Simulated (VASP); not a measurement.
Method: HSE06 screened hybrid, VASP's PBE PAW potentials (set 64) (plane waves; VASP 6.6.1).

Input for VASP

**POSCAR**
```
CsSnBr3
1
    5.9114140000     0.0000000000     0.0000000000
    0.0000000000     5.9114140000     0.0000000000
    0.0000000000     0.0000000000     5.9114140000
Cs Sn Br
1 1 3
Direct
  0.0000000000   0.0000000000   0.0000000000
  0.5000000000   0.5000000000   0.5000000000
  0.5000000000   0.0000000000   0.5000000000
  0.0000000000   0.5000000000   0.5000000000
  0.5000000000   0.5000000000   0.0000000000
```

### INCAR
```
SYSTEM = CsSnBr3
PREC = Accurate
ENCUT = 300
EDIFF = 1E-6
NELM = 100
ALGO = Normal
LREAL = .FALSE.
LASPH = .TRUE.
ISMEAR = 0
SIGMA = 0.01
GGA = PE
HFSCREEN = 0.2
AEXX = 0.25
LHFCALC = .TRUE.
PRECFOCK = Fast
ISYM = 3
LMAXMIX = 4
LWAVE = .FALSE.
LCHARG = .FALSE.
ISIF = 2
```

File KPOINTS:
```
kpoints
0
gamma
  2 2 2
0 0 0
```

POTCAR, in this order: Cs_sv Sn_d Br (PBE.64 set). Program: vasp_std.

What VASP printed:

File OSZICAR:
```
       N       E                     dE             d eps       ncg     rms          rms(c)
DAV:   1    -0.374818540055E+04   -0.37482E+04   -0.14976E+04   224   0.113E+03
DAV:   2    -0.404398509753E+04   -0.29580E+03   -0.28883E+03   242   0.276E+02
DAV:   3    -0.408217872057E+04   -0.38194E+02   -0.37915E+02   268   0.111E+02
DAV:   4    -0.408322039239E+04   -0.10417E+01   -0.10359E+01   248   0.205E+01
DAV:   5    -0.189331870146E+02    0.40643E+04   -0.16169E+01   252   0.345E+01    0.504E+00
DAV:   6    -0.181755322759E+02    0.75765E+00   -0.26233E+00   222   0.857E+00    0.286E+00
DAV:   7    -0.181459990226E+02    0.29533E-01   -0.77958E-01   270   0.366E+00    0.195E+00
DAV:   8    -0.181542924121E+02   -0.82934E-02   -0.72235E-02   254   0.122E+00    0.123E+00
DAV:   9    -0.181524655218E+02    0.18269E-02   -0.69545E-03   260   0.507E-01    0.689E-01
DAV:  10    -0.181520931096E+02    0.37241E-03   -0.25580E-03   238   0.309E-01    0.370E-01
DAV:  11    -0.181523462643E+02   -0.25315E-03   -0.94195E-04   236   0.188E-01    0.200E-01
DAV:  12    -0.181525806200E+02   -0.23436E-03   -0.32353E-04   246   0.115E-01    0.115E-01
DAV:  13    -0.181527260978E+02   -0.14548E-03   -0.13198E-04   244   0.733E-02    0.694E-02
DAV:  14    -0.181528085761E+02   -0.82478E-04   -0.56434E-05   246   0.474E-02    0.438E-02
DAV:  15    -0.181528524469E+02   -0.43871E-04   -0.24190E-05   236   0.307E-02    0.285E-02
DAV:  16    -0.181528742928E+02   -0.21846E-04   -0.10661E-05   242   0.200E-02    0.188E-02
DAV:  17    -0.181528852834E+02   -0.10991E-04   -0.48345E-06   202   0.133E-02    0.125E-02
DAV:  18    -0.181528906841E+02   -0.54007E-05   -0.23459E-06   206   0.915E-03    0.846E-03
DAV:  19    -0.181528933380E+02   -0.26538E-05   -0.10549E-06   152   0.611E-03    0.571E-03
DAV:  20    -0.181528946378E+02   -0.12998E-05   -0.63956E-07   162   0.448E-03    0.391E-03
DAV:  21    -0.181528953142E+02   -0.67647E-06   -0.30773E-07   150   0.331E-03
   1 F= -.18152895E+02 E0= -.18152895E+02  d E =-.208379E-48
```

OUTCAR:
```
------------------------ aborting loop because EDIFF is reached ----------------------------------------
  FORCE on cell =-STRESS in cart. coord.  units (eV):
  Direction    XX          YY          ZZ          XY          YZ          ZX
  --------------------------------------------------------------------------------------
  Total        0.9639144      0.9639144      0.9639144      0.0000000      0.0000000     -0.0000000
  in kB        7.4760972      7.4760972      7.4760972      0.0000000      0.0000000     -0.0000000
  external PRESSURE =       7.4760972 kB  Pullay stress =       0.0000000 kB
  volume of cell :      206.57
      direct lattice vectors                 reciprocal lattice vectors
     5.911414000  0.000000000  0.000000000     0.169164264  0.000000000  0.000000000
     0.000000000  5.911414000  0.000000000     0.000000000  0.169164264  0.000000000
     0.000000000  0.000000000  5.911414000     0.000000000  0.000000000  0.169164264
  FREE ENERGIE OF THE ION-ELECTRON SYSTEM (eV)
  ---------------------------------------------------
  free  energy   TOTEN  =       -18.1528953142 eV

  energy  without entropy=      -18.1528953142  energy(sigma->0) =      -18.15289531

  exchange ACFDT corr.  =         0.00000000  see jH, gK, PRB 81, 115126
```
(Selected blocks of OUTCAR.)

At this cut-off the stress carries a Pulay error, which pulls relaxed volumes low.

The structure comes from a computed database's CsSnBr3 entry; how it stands against other phases isn't given here. The cell was not relaxed at this level. The k-mesh is coarse (spacing up to 0.53 per Å, 2π included), so the numbers may not be converged in it. The run is one of a series of settings (KPOINTS 2×2×2 Γ-centred mesh against the base run), some of them coarse on purpose.
